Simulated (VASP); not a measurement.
A convergence study with VASP on InP (zinc blende): a few settings are varied, all else stays as given below, so the limit is that of these other settings. The cell's lengths are 1 % over those of the tabulated start and one atom is moved, so it is off equilibrium.

```yaml
crystal:
  lattice:
    - [0.00000, 2.96435, 2.96435]
    - [2.96435, 0.00000, 2.96435]
    - [2.96435, 2.96435, 0.00000]
  atoms:
    - { symbol: In, position: [0.00000, 0.00000, 0.00000] }
    - { symbol: P, position: [0.23978, 0.26022, 0.26022] }
```

Level of theory: PBE GGA, VASP's PBE PAW potentials (set 64) (plane waves; VASP 6.6.1). The last row used: 900 eV cut-off, 7×7×7 Γ-centred mesh, Gaussian smearing of 0.050 eV, potentials In_d P_h.

Gaps are read on the run's mesh, which can miss a band edge. Energies of different potentials or hybrids have different zeros.

| setting | E (eV/atom) | pressure (GPa) | gap on the mesh (eV) | plane waves |
|---|---|---|---|---|
| ENCUT = 300, POTCAR In_d P | -4.1924 | 0.67 | 0.418 | 630 |
| ENCUT = 400, POTCAR In_d P | -4.1936 | 0.97 | 0.421 | 958 |
| ENCUT = 520, POTCAR In_d P | -4.1936 | 0.98 | 0.421 | 1418 |
| ENCUT = 700, POTCAR In_d P | -4.1937 | 1.02 | 0.421 | 2213 |
| ENCUT = 900, POTCAR In_d P | -4.1936 | 1.02 | 0.421 | 3218 |
| ENCUT = 300, POTCAR In P | -4.1546 | 2.42 | 0.470 | 630 |
| ENCUT = 400, POTCAR In P | -4.1554 | 2.49 | 0.471 | 958 |
| ENCUT = 520, POTCAR In P | -4.1554 | 2.48 | 0.471 | 1418 |
| ENCUT = 700, POTCAR In P | -4.1556 | 2.49 | 0.471 | 2213 |
| ENCUT = 900, POTCAR In P | -4.1556 | 2.49 | 0.471 | 3218 |
| ENCUT = 300, POTCAR In_d P_h | -4.1917 | 0.75 | 0.419 | 630 |
| ENCUT = 400, POTCAR In_d P_h | -4.1935 | 0.94 | 0.422 | 958 |
| ENCUT = 520, POTCAR In_d P_h | -4.1941 | 0.97 | 0.421 | 1418 |
| ENCUT = 700, POTCAR In_d P_h | -4.1945 | 1.03 | 0.421 | 2213 |
| ENCUT = 900, POTCAR In_d P_h | -4.1944 | 1.02 | 0.420 | 3218 |

Left out are rungs that failed or repeat a setting and relaxations that didn't move; long series are thinned to 24 rows.

The compound is InP in the zinc blende structure. The cell was not relaxed at this level, it is distorted from the ideal structure.
